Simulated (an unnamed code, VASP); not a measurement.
# Cross-check of Y2C between VASP and the unnamed code

Wanted: the spread between two codes on one cell, functional and k mesh. Of the first pair: The structure shown is the end of the unnamed-code relaxation below.

Main program and level: unnamed code; plane waves, with VASP 6.6.1 beside it; PBE.

## 1. Starting point

The cell holds 3 atoms: 1 C and 2 Y. Cell: a = 3.563 Å, b = 3.563 Å, c = 28.600 Å, α = 90.0°, β = 90.0°, γ = 120.0°. Vacuum lies along c. The height across the vacuum is the one that the program set for its solve, not the one typed.

Structure file:

```cif
data_structure
_symmetry_space_group_name_H-M 'P 1'
_symmetry_Int_Tables_number 1
_cell_length_a 3.5628
_cell_length_b 3.5628
_cell_length_c 28.6000
_cell_angle_alpha 90.000
_cell_angle_beta 90.000
_cell_angle_gamma 120.000
_cell_volume 314.41
loop_
_atom_site_label
_atom_site_type_symbol
_atom_site_fract_x
_atom_site_fract_y
_atom_site_fract_z
_atom_site_occupancy
C1 C 0.00000 0.00000 0.34965 1
Y2 Y 0.33333 0.66667 0.39648 1
Y3 Y 0.66667 0.33333 0.30282 1
```

## 2. The unnamed code: relaxation, PBE

The unnamed code runs on its default PAW (the set named soft_2) files.

This run makes the geometry at which the two programs are then compared.

input.yaml

```yaml
crystal:
  lattice:
    - [3.6, 0.0, 0.0]
    - [-1.8, 3.11769, 0.0]
    - [0.0, 0.0, 20.0]
  atoms:
    - { symbol: C, position: [0.0, 0.0, 0.5] }
    - { symbol: "Y", position: [0.333333, 0.666667, 0.56] }
    - { symbol: "Y", position: [0.666667, 0.333333, 0.44] }
  periodic: [true, true, false]
kpoints:
  mp_grid: { grid: [6, 6, 1] }
hamiltonian:
  xc: pbe
scf:
  occupations: { method: gaussian, width: 0.1 }
output:
  forces: true
  stress: true
  eigenvalues: true
relax:
  adjacent_minimum: "off"
  f_tol: 0.05
  max_steps: 80
  cell: { stress_2d_tol: 0.02 }
```

Started as:

```sh
$ dft run input.yaml --threads 8 --pin off --max-ram 14336MiB --backend cpu --events-out ev --progress --plain --runs-dir out
```

Numbers of over 12 decimals in the logs are rounded to 6 here.

Output:

```text
Warning: crystal.periodic: the lattice vector that does not repeat stood 0.000° off the slab's normal, 20.000 Å along it as the deck builds it. The run solves the slab on a vector along the normal, 28.600 Å long, with every atom where it was (on the deck's vector they left 17.60 Å outside them, and the widest stretch free of ions among them is 1.20 Å). A fractional position that the run reports is one of the run's ce [...]
Warning: the atoms were moved onto the symmetric positions of the space group found under crystal.symmetry.tolerance 1.0e-5 (fractional; no operation is sought that the atoms, as they stand in a round, miss by more than twice it, and no atom is moved by as much as it), and the run uses the moved positions. Before a round's move an operation carried an atom to 3.60e-6 Å from where it should land, the largest such dist [...]
[...]
Crystal: 3 atoms, lattice volume = 315.221 Å³
Basis set: ecut = 420 eV, 6101 PW (Γ), exchange–correlation on 50×50×384 points (8 copies of the dense FFT grid, shifted against one another)
iter 1 solved again at ethr=3.52e-5 eV; its pass at ethr=3.10e-3 eV (dr2=9.15e-3 eV) is discarded
SCF iter   1: F=—  HF=-7948.097991 eV  |F-HF|=—  |Δ(HF+E_count)|=         —  Δρ=7.64e-4  dr2=9.07e-3  ethr=3.52e-5  ⟨swp⟩=2.0  Hψ=935  notcnv=0
preconditioner: auto → LDOS  [metal: Δε(μ)=0.117 eV  Ē_g=4.598 eV  σ=0.100 eV  W_gap=0.47  n_scr=16 (ndim 8)  ℏωp=6.6 eV  f_vac=0.699  D(μ)=5.61/eV (n_scr^D=16)  β→1.0]
SCF iter   2: F=—  HF=-7948.096720 eV  |F-HF|=—  |Δ(HF+E_count)|=   1.27e-3  Δρ=4.54e-4  dr2=6.02e-4  ethr=3.49e-5  ⟨swp⟩=2.3  Hψ=159  notcnv=0
SCF iter   3: F=—  HF=-7948.096720 eV  |F-HF|=—  |Δ(HF+E_count)|=   2.80e-7  Δρ=1.79e-4  dr2=2.05e-4  ethr=2.31e-6  ⟨swp⟩=3.1  Hψ=215  notcnv=0
SCF iter   4: F=—  HF=-7948.096832 eV  |F-HF|=—  |Δ(HF+E_count)|=   1.12e-4  Δρ=4.04e-5  dr2=2.59e-5  ethr=7.88e-7  ⟨swp⟩=2.7  Hψ=176  notcnv=0
SCF iter   5: F=—  HF=-7948.096832 eV  |F-HF|=—  |Δ(HF+E_count)|=   8.62e-7  Δρ=1.53e-5  dr2=1.20e-6  ethr=9.95e-8  ⟨swp⟩=2.9  Hψ=205  notcnv=0
SCF iter   6: F=-7948.096833 eV  HF=-7948.096833 eV  |F-HF|=1.05e-7  |Δ(HF+E_count)|=   4.43e-7  Δρ=5.87e-6  dr2=1.41e-7  ethr=1.15e-9  ⟨swp⟩=11.7  Hψ=786  notcnv=0
SCF 4 converged in 6 iterations: F = -7948.096833 eV  dr2 = 1.41e-7
relax step   4: F+E_penalty+E_count = -7948.09683299 eV  Δ(F+E_penalty+E_count) = -2.821e-3 eV  max|allowed force component| = 1.808e-2 eV/Å  Δτ_max = 0.0021 Å  P = -0.102 N/m  Ω = 315.221 Å³  energy of the carried Pulay correction = +5.492e-4 eV  fix = [c, alpha, beta]  reactions: c -0.000 N/m  (6 SCF iters, dr2 threshold 3.00e-7 eV, accepted)
[...]
relax step   5: F+E_penalty+E_count = -7948.09706217 eV  Δ(F+E_penalty+E_count) = -2.292e-4 eV  max|allowed force component| = 3.302e-3 eV/Å  Δτ_max = 0.0028 Å  P = -0.000 N/m  Ω = 314.405 Å³  energy of the carried Pulay correction = +6.276e-4 eV  fix = [c, alpha, beta]  reactions: c -0.000 N/m  (6 SCF iters, dr2 threshold 1.68e-8 eV, accepted)
[...]
relax step   6: F+E_penalty+E_count = -7948.09651607 eV  Δ(F+E_penalty+E_count) = +5.461e-4 eV  max|allowed force component| = 3.303e-3 eV/Å  Δτ_max = 0.0000 Å  P = -0.010 N/m  Ω = 314.405 Å³  fix = [c, alpha, beta]  reactions: c -0.000 N/m  stress off target by 1.05e-2 N/m on what of the cell is left free  SCF on the basis re-selected at this cell (its energy is not comparable with the rows above)  (7 SCF iters)
basis re-selected at this cell: Δ(F+E_penalty+E_count) = +5.461e-4 eV, ΔP = -0.010 N/m vs the last step (what re-selecting the basis moved, of the pressure what is left beyond the Pulay correction that the steps carried, after the strain that the cell walked since its last selection, with what the two solves' SCF thresholds leave and, on support functions, any second-order correction that the steps lacked; it is no measure of the basis error at this ecutwfc). The dense FFT grid was sized anew with the basis: this SCF ran on 24×24×192 points, the steps before it on 25×25×192, so part of this shift can come from that change (see relax.cell in the input reference). [rest of the remark cut]
SCF converged after 7 iterations
Free energy (F): -7948.096516 eV
Harris-Foulkes:  -7948.096516 eV  (|F-HF|=3.64e-12)
Internal energy: -7948.067729 eV  (E = F + TS)
E sigma→0 (E₀):  -7948.082122 eV
Entropy (-TS):   -0.028787 eV (-9.596 meV/atom)
Fermi energy:    -3.846662 eV
--- Per-component energies (eV) ---
  E_band       = -568.073616
  E_kinetic    = 698.774126
  E_local      = -32410.969467  (includes V_loc(G=0)·N_el)
  E_nonlocal   = 126.948249
  E_hartree    = 15793.758601
  E_xc         = -394.909654
  E_vxc        = -457.983577  (∫ρ·V_xc dr)
  E_paw        = -5749.328553  (= ΣΔE_a)
  E_vpaw       = -112.360036  (= ΣTr[D̂ρ^β])
  E_aug_tail   = 0.000011  (compensation charges beyond the density's cutoff)
  E_ewald      = 13987.658957
  E_smearing   = -0.028787  (= −TS)
  E_closure    = 0.000000  (closes the sum)
  Σ components = -7948.096516   (vs F -7948.096516, Δ=0.00e0)
--- Forces (eV/Å), atoms counted from 1 ---
  atom   1  C      0.00000000     0.00000000     0.00000000
  atom   2  Y      0.00000000     0.00000000     0.00330258
  atom   3  Y     -0.00000000    -0.00000000    -0.00330258
  max |Σ_I F_I| component: 4.34e-19 eV/Å
--- 2D stress c σ (N/m, compression-positive) ---
       -0.010486       0.000000      -0.000000
        0.000000      -0.010486       0.000000
       -0.000000       0.000000      -0.000000
  P = ½ c Tr σ = -0.0105 N/m
--- Band table (eV; the first three rows and the last of 7) ---
  k-point 0: bands = ["-46.1111", "-46.0402", "-26.5105", "-25.9759", "-25.9035", "-25.9035", "-25.8403", "-25.8403", "-13.2440", "-7.7897", "-5.4115", "-5.4115", "-4.9282", "-4.1298", "-2.4694", "-1.8177", "-1.8177"]
  k-point 1: bands = ["-46.0941", "-46.0316", "-26.4766", "-26.0852", "-25.9617", "-25.9490", "-25.9354", "-25.8552", "-13.0515", "-7.2495", "-6.2047", "-5.3173", "-4.2833", "-3.9904", "-2.8646", "-2.1564", "-1.3699"]
  k-point 2: bands = ["-46.0576", "-46.0167", "-26.4596", "-26.3399", "-26.1203", "-26.0292", "-25.9728", "-25.8941", "-12.7610", "-6.9971", "-5.9087", "-5.2597", "-4.1643", "-3.7375", "-3.4135", "-1.4833", "-1.3259"]
  k-point 6: bands = ["-46.0178", "-46.0178", "-26.3838", "-26.3414", "-26.3414", "-26.1498", "-26.0095", "-26.0095", "-12.5780", "-6.2174", "-6.2174", "-5.5000", "-3.2140", "-3.2140", "-3.1622", "-2.0701", "-0.5629"]
--- Relaxed structure (5 steps of the walk, 5 accepted, 1 SCFs on fresh bases) ---
  F+E_penalty+E_count = -7948.09651607 eV   max|allowed force component| = 3.303e-3 eV/Å   (the final SCF, on the basis selected at the relaxed cell)
  cell:  # Å, volume = 314.4051 Å³
    - [3.562841, 0.0, 0]
    - [-1.781421, 3.085511, 0]
    - [0, 0, 28.6]
  atoms:
    - { symbol: C, position: [0, 0, 0.349650] }
    - { symbol: Y, position: [0.333333, 0.666667, 0.396483] }
    - { symbol: Y, position: [0.666667, 0.333333, 0.302818] }
```

Run time: 3.7 s. Hardware: 8 threads of Arm Neoverse V2, shared host; peak memory 0.59 GiB.

## 3. VASP: single point, PBE, relaxed cell, pair 1

The same cell, functional, mesh and smearing now go to VASP, with its own data sets.

Lines of VASP's logs that name or quote its potential files are left out.

INCAR

```
SYSTEM = Y2C
PREC = Accurate
ENCUT = 520
EDIFF = 1E-06
NELM = 120
ISMEAR = 0
SIGMA = 0.1
LREAL = .FALSE.
ALGO = Normal
GGA = PE
NBANDS = 19
LASPH = .TRUE.
LORBIT = 11
LWAVE = .FALSE.
LCHARG = .FALSE.
ISIF = 2
LDIPOL = .TRUE.
IDIPOL = 3
DIPOL = 0.5 0.5 0.35
LVHAR = .TRUE.
GGA_COMPAT = .FALSE.
NELMDL = -8
KPAR = 2
```

POSCAR

```
Y2C
1.0
    3.5628412865      0.0000000000      0.0000000000
   -1.7814206432      3.0855110637      0.0000000000
    0.0000000000      0.0000000000     28.6000000000
C Y
1 2
Direct
    0.0000000000      0.0000000000      0.3496503497
    0.3333333333      0.6666666667      0.3964828953
    0.6666666667      0.3333333333      0.3028178040
```

KPOINTS

```
Automatic mesh
0
Gamma
6 6 1
0 0 0
```

The projector-augmented-wave data sets are C and Y_sv (PBE family, release 64).

Started as:

```sh
$ mpirun -np 2 vasp_std
```

Output:

```text
[banner, memory and clock lines left out]
running    2 mpi-ranks, on    1 nodes
 distrk:  each k-point on    1 cores,    2 groups
 distr:  one band on    1 cores,    1 groups

 POSCAR found type information on POSCAR C Y
 POSCAR found :  2 types and       3 ions
 LDA part: xc-table for (Slater+PW92), standard interpolation
 POSCAR, INCAR and KPOINTS ok, starting setup
 FFT: planning ... GRIDC
 FFT: planning ... GRID_SOFT
 FFT: planning ... GRID
 WAVECAR not read
 entering main loop
       N       E                     dE             d eps       ncg     rms          rms(c)
DAV:   1     0.137025328803E+03    0.13703E+03   -0.12086E+04   354   0.104E+03
DAV:   2    -0.100369899652E+02   -0.14706E+03   -0.14471E+03   382   0.246E+02
DAV:   3    -0.287807376565E+02   -0.18744E+02   -0.18618E+02   417   0.603E+01
DAV:   4    -0.301063148201E+02   -0.13256E+01   -0.13201E+01   381   0.168E+01
DAV:   5    -0.301378534723E+02   -0.31539E-01   -0.31520E-01   404   0.258E+00
DAV:   6    -0.301385461675E+02   -0.69270E-03   -0.69262E-03   404   0.308E-01
DAV:   7    -0.301385596736E+02   -0.13506E-04   -0.13505E-04   428   0.504E-02
DAV:   8    -0.301385599761E+02   -0.30252E-06   -0.30286E-06   380   0.647E-03    0.419E+01
DAV:   9    -0.222382859787E+02    0.79003E+01   -0.54977E+01   316   0.286E+01    0.306E+01
DAV:  10    -0.219527540730E+02    0.28553E+00   -0.42591E+00   334   0.888E+00    0.116E+01
DAV:  11    -0.219196468192E+02    0.33107E-01   -0.68755E-01   425   0.321E+00    0.230E+00
DAV:  12    -0.219183167311E+02    0.13301E-02   -0.23203E-01   339   0.213E+00    0.911E-01
DAV:  13    -0.219119717298E+02    0.63450E-02   -0.25516E-02   342   0.753E-01    0.259E-01
DAV:  14    -0.219126645555E+02   -0.69283E-03   -0.65169E-03   318   0.596E-01    0.140E-01
[...]
DAV:  19    -0.219134454428E+02   -0.19689E-04   -0.69886E-06   300   0.793E-03    0.715E-03
DAV:  20    -0.219134758303E+02   -0.30388E-04   -0.56737E-06   262   0.521E-03    0.191E-03
DAV:  21    -0.219134953742E+02   -0.19544E-04   -0.26214E-06   278   0.408E-03    0.131E-03
DAV:  22    -0.219135104452E+02   -0.15071E-04   -0.29650E-06   261   0.267E-03    0.535E-04
DAV:  23    -0.219135155618E+02   -0.51166E-05   -0.12734E-07   235   0.149E-03    0.658E-04
DAV:  24    -0.219135211887E+02   -0.56269E-05   -0.17949E-07   240   0.807E-04    0.555E-04
DAV:  25    -0.219135233950E+02   -0.22063E-05   -0.42941E-08   227   0.418E-04    0.136E-04
DAV:  26    -0.219135241805E+02   -0.78546E-06   -0.25828E-08   224   0.315E-04
   1 F= -.21913524E+02 E0= -.21899070E+02  d E =-.289093E-01
```

Parts of OUTCAR (step 3):

```text
ion  position               nearest neighbor table
   1  0.000  0.000  0.350-   2 2.45   2 2.45   2 2.45   3 2.45   3 2.45   3 2.45
   2  0.333  0.667  0.396-   1 2.45   1 2.45   1 2.45   3 3.38   3 3.38   3 3.38
   3  0.667  0.333  0.303-   1 2.45   1 2.45   1 2.45   2 3.38   2 3.38   2 3.38

  LATTYP: Found a hexagonal cell.
 ALAT       =     3.5628412865
 C/A-ratio  =     8.0273011622

 Subroutine GETGRP returns: Found 12 space group operations
 (whereof  6 operations were pure point group operations)

The static configuration has the point symmetry C_3v.
 The point group associated with its full space group is D_3d.

 Found      7 irreducible k-points:

   k-points           NKPTS =      7   k-points in BZ     NKDIM =      7   number of bands    NBANDS=     19

   dimension x,y,z NGX =    28 NGY =   28 NGZ =  216
   dimension x,y,z NGXF=    56 NGYF=   56 NGZF=  432

   ENCUT  =  520.0 eV  38.22 Ry    6.18 a.u.   6.62  6.62 53.18*2*pi/ulx,y,z

   NELECT =      26.0000    total number of electrons

 k-points in reciprocal lattice and weights: Automatic mesh
   0.00000000  0.00000000  0.00000000       0.028
   0.16666667 -0.00000000  0.00000000       0.167
   0.33333333 -0.00000000  0.00000000       0.167
   0.50000000 -0.00000000  0.00000000       0.083
   0.16666667  0.16666667  0.00000000       0.167
   0.33333333  0.16666667  0.00000000       0.333
   0.33333333  0.33333333  0.00000000       0.056

 dipolmoment           0.000000      0.000000      0.000000 electrons x Angstroem

 average (electrostatic) potential at core
       1 -55.7388       2 -42.4233       3 -42.4233

 E-fermi :  -2.1270

 k-point     1 :       0.0000    0.0000    0.0000
  band No.  band energies     occupation
    ...
     10      -6.0872      2.00000
     11      -3.6900      2.00000
     12      -3.6900      2.00000
     13      -3.2136      2.00000
     14      -2.4093      1.99993
     15      -0.7502      0.00000
     16      -0.0991      0.00000
     17      -0.0991      0.00000
     18       1.2253      0.00000
     19       1.3235      0.00000

 k-point     2 :       0.1667   -0.0000    0.0000
  band No.  band energies     occupation
    ...
     10      -5.5437      2.00000
     11      -4.4903      2.00000
     12      -3.5957      2.00000
     13      -2.5637      2.00000
     14      -2.2702      1.95728
     15      -1.1450      0.00000
     16      -0.4372      0.00000
     17       0.3484      0.00000
     18       0.4709      0.00000
     19       1.3003      0.00000

 k-point     3 :       0.3333   -0.0000    0.0000
  band No.  band energies     occupation
    ...
      9     -11.0491      2.00000
     10      -5.2888      2.00000
     11      -4.1908      2.00000
     12      -3.5378      2.00000
     13      -2.4453      1.99999
     14      -2.0196      0.12900
     15      -1.6921      0.00000
     16       0.2370      0.00000
     17       0.3936      0.00000
     18       1.3107      0.00000
    ...

  Total       -0.0452736     -0.0452736     -0.0107218     -0.0000000      0.0000000      0.0000000
  in kB       -0.2307100     -0.2307100     -0.0546370     -0.0000000      0.0000000      0.0000000
  external PRESSURE =      -0.1720190 kB  Pullay stress =       0.0000000 kB

  energy-cutoff  :      520.00
  volume of cell :      314.41
      direct lattice vectors                 reciprocal lattice vectors
     3.562841286  0.000000000  0.000000000     0.280674866  0.162047709  0.000000000
    -1.781420643  3.085511064  0.000000000     0.000000000  0.324095419  0.000000000
     0.000000000  0.000000000 28.600000000     0.000000000  0.000000000  0.034965035

 POSITION                                       TOTAL-FORCE (eV/Angst)
 -----------------------------------------------------------------------------------
      0.00000      0.00000     10.00000        -0.000000      0.000000      0.000000
     -0.00000      2.05701     11.33941        -0.000000     -0.000000     -0.001380
      1.78142      1.02850      8.66059         0.000000     -0.000000      0.001380
 -----------------------------------------------------------------------------------
    total drift:                                0.000000      0.000000      0.000003

  FREE ENERGIE OF THE ION-ELECTRON SYSTEM (eV)
  ---------------------------------------------------
  free  energy   TOTEN  =       -21.9135241805 eV

  energy  without entropy=      -21.8846149062  energy(sigma->0) =      -21.89906954

 vacuum level on the upper side and lower side of the slab         1.719         1.719

 total charge
# of ion       s       p       d       f       tot
--------------------------------------------------
    1        0.884   1.425   0.000   0.000   2.309
    2        2.236   6.333   1.104   0.040   9.713
    3        2.236   6.333   1.104   0.040   9.713
--------------------------------------------------
tot          5.356  14.091   2.208   0.080  21.734

[... 3 further parts left out ...]
```

The run ends at a pressure of -0.02 GPa, with forces up to 0.0014 eV/Å.

## 4. Comparison

Known differences besides the potentials themselves: the unnamed code cuts the interaction across the vacuum, VASP repeats the sheet with a dipole correction (LDIPOL); the unnamed code takes its cutoff from its data sets, VASP runs at 520 eV. Total energies have different zeros and are not compared.

The largest component of a force difference here is 5 meV/Å. Where the cell holds vacuum, a pressure given here is an average over it and none of the material.

## 5. The unnamed code: relaxation, PBE

The two programs are compared at the cell with which this relaxation starts, whose forces are those of its first step.

The structure compared here is the start of the unnamed-code relaxation; VASP solves that cell, so the two are compared at the walk's first step.

input.yaml, the sections that differ from step 2:

```yaml
crystal:
  lattice:
    - [3.5628412865, 0.0, 0.0]
    - [-1.7814206432, 3.0855110637, 0.0]
    - [0.0, 0.0, 28.6]
  atoms:
    - { symbol: C, position: [0.0, 0.0, 0.3496503497] }
    - { symbol: "Y", position: [0.3333333333, 0.6666666667, 0.3964828953] }
    - { symbol: "Y", position: [0.6666666667, 0.3333333333, 0.302817804] }
  periodic: [true, true, false]
kpoints:
  mp_grid: { grid: [15, 15, 1] }
relax:
  adjacent_minimum: "off"
  f_tol: 0.005
  max_steps: 80
  cell: { stress_2d_tol: 0.02 }
# hamiltonian, scf, output: as in step 2
```

Started as:

```sh
$ dft run input.yaml --threads 8 --pin off --max-ram 14336MiB --backend cpu --events-out ev --progress --plain --runs-dir out
```

Output:

```text
[...]
Crystal: 3 atoms, lattice volume = 314.405 Å³
Basis set: ecut = 420 eV, 6077 PW (Γ), exchange–correlation on 48×48×384 points (8 copies of the dense FFT grid, shifted against one another)
Bands: 17, of which v1, the nominal top of the filled ones, is band 13 counted from 1 (12 counted from 0)
Symmetry: 12 space group operations
[...]
k-points: 27 of 225
[...]
--- Relaxed structure (5 steps of the walk, 4 accepted, 1 SCFs on fresh bases) ---
[...]
cell:  # Å, volume = 312.2124 Å³
    - [3.550396, -2.8766655264638067e-11, 0]
    - [-1.775198, 3.074733, 0]
    - [0, 0, 28.6]
  atoms:
    - { symbol: C, position: [0, 0, 0.349650] }
    - { symbol: Y, position: [0.333333, 0.666667, 0.396858] }
    - { symbol: Y, position: [0.666667, 0.333333, 0.302443] }
[key lines of the parts left out:]
SCF converged after 6 iterations
Free energy (F): -7948.126711 eV
Fermi energy:    -3.862695 eV
P = ½ c Tr σ = -0.0070 N/m
```

Wall time 8.7 s (8 threads of Arm Neoverse V2, shared host); peak memory 0.81 GiB.

[end of part 1 of 2]

[Lines on the potential files, build, host, timing and source positions are cut from VASP's logs without a mark.]

[Logs are printed without paths, hosts, clocks, repeated set-up lines and the standing remarks that a program may print on its own settings, such as how far it seeks lower states.]

[Hosts, paths, dates, database ids (printed as entryN), source tags and the programs' standing remarks are cut or masked in the printed files.]

[VASP runs that did not converge can be left out without a line of their own.]
